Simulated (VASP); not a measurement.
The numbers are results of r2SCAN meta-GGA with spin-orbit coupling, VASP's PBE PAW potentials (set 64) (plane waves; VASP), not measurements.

VASP ran on this input.

### INCAR
```
ALGO  =  Normal
EDIFF  =  1E-6
ENCUT  =  400
GGA_COMPAT  =  F
ISMEAR  =  0
LASPH  =  T
LCHARG  =  F
LMAXMIX  =  6
LMIXTAU  =  T
LREAL  =  F
LSORBIT  =  T
LWAVE  =  F
MAGMOM  =  12*0
METAGGA  =  R2SCAN
NELM  =  100
PREC  =  Accurate
SIGMA  =  0.05
SYSTEM  =  Cu3Au
```

File KPOINTS_OPT:
```
k-points along high-symmetry lines
8
Line-mode
Reciprocal
  0.000000   0.000000   0.000000 ! GAMMA
  0.000000   0.500000   0.000000 ! X

  0.000000   0.500000   0.000000 ! X
  0.500000   0.500000   0.000000 ! M

  0.500000   0.500000   0.000000 ! M
  0.000000   0.000000   0.000000 ! GAMMA

  0.000000   0.000000   0.000000 ! GAMMA
  0.500000   0.500000   0.500000 ! R

  0.500000   0.500000   0.500000 ! R
  0.000000   0.500000   0.000000 ! X

  0.500000   0.500000   0.500000 ! R
  0.500000   0.500000   0.000000 ! M
```

File KPOINTS:
```
kpoints
0
gamma
 8 8 8
```

File POSCAR:
```
Cu3Au
1
    3.7379707346     0.0000000000     0.0000000000
    0.0000000000     3.7379707346     0.0000000000
    0.0000000000     0.0000000000     3.7379707346
Cu Au
3 1
Direct
  0.0000000000   0.5000000000   0.5000000000
  0.5000000000   0.0000000000   0.5000000000
  0.5000000000   0.5000000000   0.0000000000
  0.0000000000   0.0000000000   0.0000000000
```

POTCAR, in this order: Cu Au (PBE.64 set). Program: vasp_ncl.

Task: What does the run give for the energy per atom (σ→0), band gap (over mesh and band path)?

Result: 
| Item | Result |
|---|---|
| energy per atom (σ→0) | -20.893 eV/atom |
| band gap (over mesh and band path) | none (metal, semimetal or under 0.01 eV) |

**OSZICAR**
```
...
DAV:  14    -0.835717761941E+02    0.18057E-04   -0.12362E-04  5180   0.201E-01    0.883E-03
DAV:  15    -0.835717931894E+02   -0.16995E-04   -0.19293E-05  4492   0.575E-02    0.134E-02
DAV:  16    -0.835717954689E+02   -0.22795E-05   -0.41380E-06  4308   0.356E-02    0.103E-02
DAV:  17    -0.835717943534E+02    0.11155E-05   -0.16677E-06  3056   0.189E-02    0.215E-03
DAV:  18    -0.835717944958E+02   -0.14234E-06   -0.12243E-06  2364   0.108E-02
   1 F= -.83571794E+02 E0= -.83570766E+02  d E =-.205630E-02  mag=    -0.0000     0.0000     0.0000
       N       E                     dE             ncg
       N       E                     dE             ncg
```

The compound is Cu3Au in the L1_2 structure. It was relaxed first.
